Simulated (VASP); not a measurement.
OSZICAR of a VASP run on CoAl (CsCl type):

File OSZICAR:
```
       N       E                     dE             d eps       ncg     rms          rms(c)
DAV:   1     0.347839894857E+02    0.34784E+02   -0.51280E+03  6108   0.118E+03
DAV:   2    -0.123741698475E+02   -0.47158E+02   -0.44690E+02  6060   0.186E+02
DAV:   3    -0.136316471122E+02   -0.12575E+01   -0.12477E+01  7156   0.398E+01
DAV:   4    -0.136544322728E+02   -0.22785E-01   -0.22769E-01  7342   0.482E+00
DAV:   5    -0.136551065874E+02   -0.67431E-03   -0.67430E-03  7012   0.830E-01    0.125E+01
DAV:   6    -0.164189388474E+02   -0.27638E+01   -0.72197E+01  6800   0.127E+02    0.175E+01
DAV:   7    -0.120040843836E+02    0.44149E+01   -0.32056E+01  6630   0.809E+01    0.181E+00
DAV:   8    -0.119998475958E+02    0.42368E-02   -0.22661E-01  6280   0.414E+00    0.118E+00
DAV:   9    -0.119859908512E+02    0.13857E-01   -0.44190E-02  7362   0.300E+00    0.303E-01
DAV:  10    -0.119854844653E+02    0.50639E-03   -0.14785E-03  7624   0.533E-01    0.131E-01
DAV:  11    -0.119854750098E+02    0.94556E-05   -0.33158E-05  8082   0.608E-02    0.273E-02
DAV:  12    -0.119854698855E+02    0.51242E-05   -0.24565E-05  7094   0.691E-02    0.546E-03
DAV:  13    -0.119854698514E+02    0.34089E-07   -0.39935E-07  6442   0.574E-03
   1 F= -.11985470E+02 E0= -.11985426E+02  d E =-.119855E+02
```

Task: Which electronic solver shows in the log?

Result: It is blocked Davidson (ALGO = Normal, or the opening steps of other solvers). The INCAR had ALGO = Normal.

Task: How was spin treated?

Result: Without spin polarisation: there is no mag entry.

Task: Can the final energy be trusted as converged?

Result: Self-consistency was reached. It stopped with EDIFF = 1E-7, NELM = 100, NSW = 30 and EDIFFG = -0.01 after 1 ionic step (PBE GGA, plane waves, VASP's PBE PAW potentials (set 64)).

The compound is CoAl in the CsCl type structure. This cell was strained or had an atom moved on purpose. The run is not spin-polarised, so no magnetic state was tried.
